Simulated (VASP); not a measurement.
Given:

```
Cs
1.0
   -3.00197     3.00197     3.00197
    3.00197    -3.00197     3.00197
    3.00197     3.00197    -3.00197
Cs
1
Direct
  0.00000   0.00000   0.00000
```

The numbers are results of PBEsol GGA, VASP's PBE PAW potentials (set 64) (plane waves; VASP), not measurements. Numerical set-up: 500 eV cut-off, 9×9×9 Γ-centred mesh, first-order Methfessel-Paxton smearing of 0.10 eV, potentials Cs_sv.

Energy and stress use the plane-wave basis of the starting cell.

Q: The ions, cell shape and volume at an external pressure of 5.0 GPa are relaxed. What does this cell relax into?

A: 
```
Cs
1.0
   -2.25257     2.25257     2.25257
    2.25257    -2.25257     2.25257
    2.25257     2.25257    -2.25257
Cs
1
Direct
  0.00000   0.00000   0.00000
```
Space group Im-3m (229), at a tolerance of 0.03 Å.

Q: How do energy and volume change from the first to the last step?

A: The energy (σ→0) changes by +617.3 meV/atom and the volume by -57.8 %, in 18 ionic steps.

The compound is Cs in the bcc structure. This run relaxes it under an external pressure of 5 GPa. Symmetry was kept, so distortions that lower it aren't found. Real caesium has left the bcc structure by this pressure, so the compressed cell is a hypothetical phase.
